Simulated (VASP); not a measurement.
Method: r2SCAN meta-GGA, VASP's PBE PAW potentials (set 64) (plane waves; VASP).

The input files of a VASP run:

### POSCAR
```
BaTiO3
1
    4.0084169318    -0.0000000000     0.0000000000
    0.0000000000     4.0084169318     0.0000000000
   -0.0000000000    -0.0000000000     4.0084169318
Ba Ti O
1 1 3
Direct
  0.5000000000   0.5000000000   0.5000000000
  0.0000000000   0.0000000000   0.0000000000
  0.5000000000   0.0000000000   0.0000000000
  0.0000000000   0.5000000000   0.0000000000
  0.0000000000   0.0000000000   0.5000000000
```

**INCAR**
```
EDIFFG=-0.001   # ionic stop
ISIF=2   # forces and stress, cell fixed
METAGGA=R2SCAN
EDIFF=1E-8   # SCF stop (eV)
LASPH=.TRUE.
NSW=30   # most ionic steps
NELM=100
SIGMA=0.05   # width (eV)
LREAL=.FALSE.   # projection in real space or not
LCHARG=.FALSE.
ISMEAR=0
LWAVE=.FALSE.
LMAXMIX=4   # l cut-off of mixed one-centre charges
IBRION=1   # quasi-Newton
ALGO=Normal
LMIXTAU=.TRUE.
PREC=Accurate
ENCUT=520   # plane-wave cut-off (eV)
SYSTEM=BaTiO3
```

### KPOINTS
```
Automatic mesh
0
Gamma
5 5 5
0 0 0
```

POTCAR, in this order: Ba_sv Ti_sv O (PBE.64 set). Program: vasp_std.

The run wrote:

File OSZICAR:
```
       N       E                     dE             d eps       ncg     rms          rms(c)
DAV:   1     0.426106435537E+03    0.42611E+03   -0.21430E+04   480   0.181E+03
DAV:   2    -0.559733864775E+02   -0.48208E+03   -0.47435E+03   616   0.489E+02
DAV:   3    -0.953656920780E+02   -0.39392E+02   -0.39352E+02   600   0.148E+02
DAV:   4    -0.972588353986E+02   -0.18931E+01   -0.18924E+01   720   0.286E+01
DAV:   5    -0.973052495159E+02   -0.46414E-01   -0.46411E-01   640   0.410E+00    0.232E+01
DAV:   6    -0.745634231904E+02    0.22742E+02   -0.51029E+01   736   0.783E+01    0.717E+00
DAV:   7    -0.734345806004E+02    0.11288E+01   -0.48402E+00   568   0.148E+01    0.413E+00
DAV:   8    -0.768532554256E+02   -0.34187E+01   -0.17387E+00   600   0.116E+01    0.194E+00
DAV:   9    -0.739446817726E+02    0.29086E+01   -0.12985E+00   528   0.913E+00    0.902E-01
DAV:  10    -0.742289188813E+02   -0.28424E+00   -0.25756E-01   560   0.423E+00    0.536E-01
DAV:  11    -0.740809594080E+02    0.14796E+00   -0.79093E-02   536   0.261E+00    0.302E-01
DAV:  12    -0.742235920819E+02   -0.14263E+00   -0.72338E-02   504   0.246E+00    0.122E-01
DAV:  13    -0.742319265691E+02   -0.83345E-02   -0.50613E-03   616   0.715E-01    0.819E-02
DAV:  14    -0.742308761322E+02    0.10504E-02   -0.23461E-03   496   0.525E-01    0.288E-02
DAV:  15    -0.742325933074E+02   -0.17172E-02   -0.77689E-04   512   0.314E-01    0.266E-02
DAV:  16    -0.742327802375E+02   -0.18693E-03   -0.16449E-04   600   0.119E-01    0.571E-03
DAV:  17    -0.742327880908E+02   -0.78533E-05   -0.15980E-05   664   0.282E-02    0.986E-03
DAV:  18    -0.742327881507E+02   -0.59866E-07   -0.19620E-07   624   0.313E-03    0.953E-03
DAV:  19    -0.742327848139E+02    0.33368E-05   -0.10969E-05   496   0.310E-02    0.677E-03
DAV:  20    -0.742327872857E+02   -0.24718E-05   -0.74049E-06   480   0.224E-02    0.446E-03
DAV:  21    -0.742327876168E+02   -0.33111E-06   -0.22970E-07   536   0.466E-03    0.432E-03
DAV:  22    -0.742327881172E+02   -0.50041E-06   -0.67386E-08   600   0.229E-03    0.293E-03
DAV:  23    -0.742327888813E+02   -0.76408E-06   -0.30724E-07   640   0.479E-03    0.413E-04
DAV:  24    -0.742327889570E+02   -0.75708E-07   -0.29569E-08   504   0.144E-03    0.504E-04
DAV:  25    -0.742327889403E+02    0.16778E-07   -0.30921E-09   256   0.664E-04    0.467E-04
DAV:  26    -0.742327888938E+02    0.46502E-07   -0.73014E-09   264   0.612E-04    0.344E-04
DAV:  27    -0.742327888582E+02    0.35513E-07   -0.15965E-09   248   0.376E-04    0.214E-04
DAV:  28    -0.742327888478E+02    0.10431E-07   -0.70672E-10   240   0.253E-04    0.127E-04
DAV:  29    -0.742327888394E+02    0.84060E-08   -0.24793E-10   240   0.148E-04
   1 F= -.74232789E+02 E0= -.74232789E+02  d E =-.742328E+02
```

File OUTCAR:
```
------------------------ aborting loop because EDIFF is reached ----------------------------------------
  FORCE on cell =-STRESS in cart. coord.  units (eV):
  Direction    XX          YY          ZZ          XY          YZ          ZX
  --------------------------------------------------------------------------------------
  Total        0.0085269      0.0085269      0.0085269      0.0000000      0.0000000      0.0000000
  in kB        0.2121203      0.2121203      0.2121203      0.0000000      0.0000000      0.0000000
  external PRESSURE =       0.2121203 kB  Pullay stress =       0.0000000 kB
  volume of cell :       64.40
      direct lattice vectors                 reciprocal lattice vectors
     4.008416932  0.000000000  0.000000000     0.249475046  0.000000000  0.000000000
     0.000000000  4.008416932  0.000000000     0.000000000  0.249475046  0.000000000
     0.000000000  0.000000000  4.008416932     0.000000000  0.000000000  0.249475046
 POSITION                                       TOTAL-FORCE (eV/Angst)
 -----------------------------------------------------------------------------------
      2.00421      2.00421      2.00421         0.000000      0.000000      0.000000
      0.00000      0.00000      0.00000         0.000000      0.000000      0.000000
      2.00421      0.00000      0.00000         0.000000      0.000000      0.000000
      0.00000      2.00421      0.00000         0.000000      0.000000      0.000000
      0.00000      0.00000      2.00421         0.000000      0.000000      0.000000
 -----------------------------------------------------------------------------------
    total drift:                               -0.000000     -0.000000      0.000000
  FREE ENERGIE OF THE ION-ELECTRON SYSTEM (eV)
  ---------------------------------------------------
  free  energy   TOTEN  =       -74.2327888394 eV

  energy  without entropy=      -74.2327888394  energy(sigma->0) =      -74.23278884

 reached required accuracy - stopping structural energy minimisation
```
(Selected blocks of OUTCAR.)

The structure comes from a computed database's BaTiO3 entry (Pm-3m); this is the high-temperature paraelectric phase, which at low temperature gives way to ferroelectric distortions. Symmetry alone makes the forces on its atoms zero, so the stop of the relaxation doesn't show a minimum. It was relaxed first. The start is the result of an earlier pass.
